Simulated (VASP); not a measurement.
Computed with PBEsol GGA, VASP's PBE PAW potentials (set 64) (plane waves; VASP).

Gaps are without spin-orbit coupling.

Q: Order these relaxed crystals by band gap, smallest first: 6H-SiC, P6_3mc (186); C, Fd-3m (227); CsSnI3, P4/mbm (127); CsBr, Pm-3m (221).

A: CsSnI3, P4/mbm (127) (0.29 eV), 6H-SiC, P6_3mc (186) (1.91 eV), C, Fd-3m (227) (4.03 eV), CsBr, Pm-3m (221) (4.42 eV)
